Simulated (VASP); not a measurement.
TaWC (an interface model): single point with PBE

Crystal: TaWC (an interface model).

```
CELL_PARAMETERS angstrom
3.16462 0.00000 0.00000
0.00000 3.16462 0.00000
0.00000 0.00000 25.85785
ATOMIC_POSITIONS crystal
Ta 0.00000 0.00000 0.23204
Ta 0.50000 0.50000 0.31645
Ta 0.00000 0.00000 0.40288
Ta 0.50000 0.50000 0.49092
C 0.50000 0.50000 0.23204
C 0.00000 0.00000 0.31451
C 0.50000 0.50000 0.40348
C 0.00000 0.00000 0.48613
W 0.00000 0.00000 0.56807
W 0.50000 0.50000 0.62526
W 0.00000 0.00000 0.69055
W 0.50000 0.50000 0.74454
```

The cell was built by a generator and needn't be a form met in nature.

```json
{
 "Program": "VASP 6.6.1",
 "Task": "single point",
 "Functional": "PBE",
 "Potentials or basis": "VASP PAW PBE potentials, release 64 (Ta_pv, C, W_sv)",
 "Cutoff": "520 eV",
 "k mesh": "10 × 10 × 1",
 "Occupations": "methfessel-paxton, width 0.1 eV",
 "Spin": "no spin polarisation"
}
```

```json
{
  "Largest force": "1.759 eV/Å",
  "Band gap on the k mesh": "none (metal or under the smearing width)"
}
```

Forces in eV/Å, atoms in the order of the input:
```
Ta   0.000  0.000  1.715
Ta   0.000  0.000 -0.001
Ta   0.000  0.000 -0.004
Ta   0.000  0.000 -0.004
C    0.000  0.000 -1.759
C    0.000  0.000 -0.003
C    0.000  0.000  0.002
C    0.000  0.000 -0.004
W    0.000  0.000  0.006
W    0.000  0.000  0.018
W    0.000  0.000 -0.013
W    0.000  0.000  0.045
```

Levels at points of the mesh, in eV from the Fermi level:
```csv
k point,band 54,band 55,band 56,band 57,band 58,band 59,band 60,band 61,band 62,band 63
"(0.00, 0.00, 0.00)",-1.25,-0.73,-0.73,-0.67,-0.31,-0.22,-0.20,-0.20,0.25,0.25
"(0.50, 0.00, 0.00)",-1.18,-0.85,-0.19,0.62,0.87,0.92,1.45,1.61,1.64,1.71
"(0.50, 0.50, 0.00)",-1.62,-0.85,-0.85,-0.33,-0.33,1.48,1.48,2.01,2.11,2.11
```

Run time: 44 min on 1 thread of AMD EPYC 7R43 64-Core Processor (Zen 3), with other jobs on the host, peak memory 0.47 GiB.

Spin-orbit coupling is left out, which matters for the levels of Ta, W.
